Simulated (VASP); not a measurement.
Output of a VASP run:

OSZICAR:
```
       N       E                     dE             d eps       ncg     rms          rms(c)
DAV:   1    -0.525289618683E+02   -0.52529E+02   -0.10891E-04  1096   0.336E-02    0.128E-02
DAV:   2    -0.525289582488E+02    0.36196E-05   -0.20860E-05   936   0.127E-02    0.464E-03
DAV:   3    -0.525289556486E+02    0.26002E-05   -0.45195E-06   912   0.604E-03    0.250E-03
DAV:   4    -0.525289539454E+02    0.17032E-05   -0.16120E-06   736   0.431E-03    0.111E-03
DAV:   5    -0.525289530445E+02    0.90089E-06   -0.71506E-07   608   0.300E-03
   1 F= -.52528953E+02 E0= -.52528953E+02  d E =-.888065E-14
```

File OUTCAR:
```
------------------------ aborting loop because EDIFF is reached ----------------------------------------
  FORCE on cell =-STRESS in cart. coord.  units (eV):
  Direction    XX          YY          ZZ          XY          YZ          ZX
  --------------------------------------------------------------------------------------
  Total        0.8681070     -2.4035601     -0.4281827      0.0000000      0.0000000      0.0000000
  in kB        1.2806402     -3.5457561     -0.6316594      0.0000000      0.0000000      0.0000000
  external PRESSURE =      -0.9655917 kB  Pullay stress =       0.0000000 kB
  volume of cell :     1086.07
      direct lattice vectors                 reciprocal lattice vectors
     4.737219763  0.000000000  0.000000000     0.211094281  0.000000000  0.000000000
     0.000000000  6.699439891  0.000000000     0.000000000  0.149266210  0.000000000
     0.000000000  0.000000000 34.221156403     0.000000000  0.000000000  0.029221689
 POSITION                                       TOTAL-FORCE (eV/Angst)
 -----------------------------------------------------------------------------------
      0.00000      0.00000      8.90921         0.000000      0.000000      0.003545
      2.36861      3.34972     11.11000         0.000000      0.000000     -0.007268
      0.00000      0.00000     13.56728         0.000000      0.000000     -0.011697
      2.36861      3.34972     15.92198         0.000000      0.000000     -0.004977
      0.00000      0.00000     18.29918         0.000000      0.000000      0.004977
      2.36861      3.34972     20.65388         0.000000      0.000000      0.011697
      0.00000      0.00000     23.11116         0.000000      0.000000      0.007268
      2.36861      3.34972     25.31195         0.000000      0.000000     -0.003545
      2.36861      0.00000     11.11029         0.000000      0.000000      0.020068
      0.00000      3.34972      8.86738         0.000000      0.000000      0.019537
      2.36861      0.00000     15.91956         0.000000      0.000000     -0.010482
      0.00000      3.34972     13.57310         0.000000      0.000000     -0.018076
      2.36861      0.00000     20.64806         0.000000      0.000000      0.018076
      0.00000      3.34972     18.30160         0.000000      0.000000      0.010482
      2.36861      0.00000     25.35378         0.000000      0.000000     -0.019537
      0.00000      3.34972     23.11087         0.000000      0.000000     -0.020068
 -----------------------------------------------------------------------------------
    total drift:                                0.000000      0.000000     -0.000000
  FREE ENERGIE OF THE ION-ELECTRON SYSTEM (eV)
  ---------------------------------------------------
  free  energy   TOTEN  =       -52.5289530445 eV

  energy  without entropy=      -52.5289530445  energy(sigma->0) =      -52.52895304

 total charge

# of ion       s       p       d       tot
------------------------------------------
    1        1.938   5.353   0.019   7.310
    2        1.939   5.356   0.021   7.316
    3        1.938   5.356   0.019   7.313
    4        1.938   5.357   0.020   7.315
    5        1.938   5.357   0.020   7.315
    6        1.938   5.356   0.019   7.313
    7        1.939   5.356   0.021   7.316
    8        1.938   5.353   0.019   7.310
    9        1.589   3.557   0.000   5.146
   10        1.589   3.541   0.000   5.130
   11        1.589   3.555   0.000   5.143
   12        1.588   3.552   0.000   5.141
   13        1.588   3.552   0.000   5.141
   14        1.589   3.555   0.000   5.143
   15        1.589   3.541   0.000   5.130
   16        1.589   3.557   0.000   5.146
--------------------------------------------------
tot         28.215  71.255   0.157  99.627
```
(Selected blocks of OUTCAR.)

File POSCAR:
```
RbCl(110) slab
1
    4.7372197635     0.0000000000     0.0000000000
    0.0000000000     6.6994398906     0.0000000000
    0.0000000000     0.0000000000    34.2211564035
Rb Cl
8 8
Direct
  0.0000000000   0.0000000000   0.2603421966
  0.5000000000   0.5000000000   0.3246528349
  0.0000000000   0.0000000000   0.3964587970
  0.5000000000   0.5000000000   0.4652670700
  0.0000000000   0.0000000000   0.5347329300
  0.5000000000   0.5000000000   0.6035412030
  0.0000000000   0.0000000000   0.6753471651
  0.5000000000   0.5000000000   0.7396578034
  0.5000000000   0.0000000000   0.3246614355
  0.0000000000   0.5000000000   0.2591197546
  0.5000000000   0.0000000000   0.4651964281
  0.0000000000   0.5000000000   0.3966287769
  0.5000000000   0.0000000000   0.6033712231
  0.0000000000   0.5000000000   0.5348035719
  0.5000000000   0.0000000000   0.7408802454
  0.0000000000   0.5000000000   0.6753385645
```

Task: Reconstruct the remaining input files.

Result: Several could match; the one computed here: the input of the run itself, PBE GGA, plane waves, VASP's PBE PAW potentials (set 64).

File KPOINTS:
```
kpoints
0
gamma
 4 3 1
```

**INCAR**
```
SYSTEM = RbCl(110) slab
PREC = Normal; ENCUT = 400; LREAL = .FALSE.
LASPH = .TRUE.
EDIFF = 1E-6; NELM = 100; NELMIN = 4
ALGO = Normal; LMAXMIX = 4
ISMEAR = 0; SIGMA = 0.05
GGA = PE
LWAVE = .FALSE.; LCHARG = .FALSE.; LORBIT = 11
LVHAR = .TRUE.
DIPOL = 0.5 0.5 0.5
LDIPOL = .TRUE.; IDIPOL = 3
```

POTCAR, in this order: Rb_sv Cl (PBE.64 set). Program: vasp_std. Read from the step before: WAVECAR.

The cell is a thin slab with vacuum, built from RbCl (rock salt): (110) face.
